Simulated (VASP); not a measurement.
VASP runs on TiPt3 (space group Pm-3m) share one base input (PBE GGA, plane waves, VASP's PBE PAW potentials (set 64)) and change the settings named in each case.

KPOINTS:
```
K-points
0
G
  6 6 6
```

INCAR:
```
# general
SYSTEM   =  TiPt3
PREC     =  Accurate
ENCUT    =  300
LREAL    =  .False.
LASPH    =  .True.

# electronic loop
EDIFF    =  1E-6
NELM     =  100
ALGO     =  Normal
LMAXMIX  =  6

# smearing
ISMEAR   =  0
SIGMA    =  0.1

# functional
GGA      =  PE

# ions
ISIF     =  2

# output
LWAVE    =  .False.
LCHARG   =  .False.
```

POSCAR:
```
TiPt3
3.924530
  1.0000000000   0.0000000000   0.0000000000
  0.0000000000   1.0000000000   0.0000000000
  0.0000000000   0.0000000000   1.0000000000
Ti Pt
1 3
Cartesian
  0.0000000000   0.0000000000   0.0000000000
  0.5000000000   0.5000000000   0.0000000000
  0.0000000000   0.5000000000   0.5000000000
  0.5000000000   0.0000000000   0.5000000000
```

POTCAR, in this order: Ti_sv Pt (PBE.64 set). Program: vasp_std.

```json
[
 {"change": "base run", "E(σ→0) (eV/atom)": "-7.3833", "pressure (GPa)": "3.50", "−TS (eV)": "-0.0081"},
 {"change": "GGA = PS", "E(σ→0) (eV/atom)": "-8.1868", "pressure (GPa)": "[?]", "−TS (eV)": "[?]"},
 {"change": "GGA_COMPAT = .FALSE., LNONCOLLINEAR = .TRUE., LSORBIT = .TRUE., MAGMOM = 0.0 0.0 0.0 0.0 0.0 0.0 0.0 0.0 0.0 0.0 0.0 0.0, program vasp_ncl", "E(σ→0) (eV/atom)": "-7.6534", "pressure (GPa)": "[?]", "−TS (eV)": "[?]"},
 {"change": "KPOINTS 3×3×3 Γ-centred mesh", "E(σ→0) (eV/atom)": "-7.3457", "pressure (GPa)": "5.32", "−TS (eV)": "-0.0331"}
]
```

Complete the blanks.

- GGA_COMPAT = .FALSE., LNONCOLLINEAR = .TRUE., LSORBIT = .TRUE., MAGMOM = 0.0 0.0 0.0 0.0 0.0 0.0 0.0 0.0 0.0 0.0 0.0 0.0, program vasp_ncl, pressure (GPa): 3.46
- GGA_COMPAT = .FALSE., LNONCOLLINEAR = .TRUE., LSORBIT = .TRUE., MAGMOM = 0.0 0.0 0.0 0.0 0.0 0.0 0.0 0.0 0.0 0.0 0.0 0.0, program vasp_ncl, −TS (eV): -0.0054
- GGA = PS, pressure (GPa): -5.68
- GGA = PS, −TS (eV): -0.0074

Energies of different potentials or functionals have different zeros.  Unless said otherwise, spin-orbit coupling is left out, though it shifts the bands of the heavy elements here. At 300 eV the pressure can carry a Pulay error. No mesh denser than 6×6×6 was compared, and going from 3×3×3 to 6×6×6 moves the pressure and −TS far more than spin-orbit coupling does, so the small shifts with spin-orbit coupling may lie within the mesh error. So may the still smaller shift of −TS from PBE to PBEsol (GGA = PS).

Left out are runs that ran out of time, are held back, or changed the cell or the kind of run, fixed moments of cells without a moment, rows past the twelfth, gaps on odd meshes, pressures of charged cells and columns that move by less than the noise.

The structure comes from a computed database's TiPt3 entry; how it stands against other phases isn't given here. The cell was not relaxed at this level.
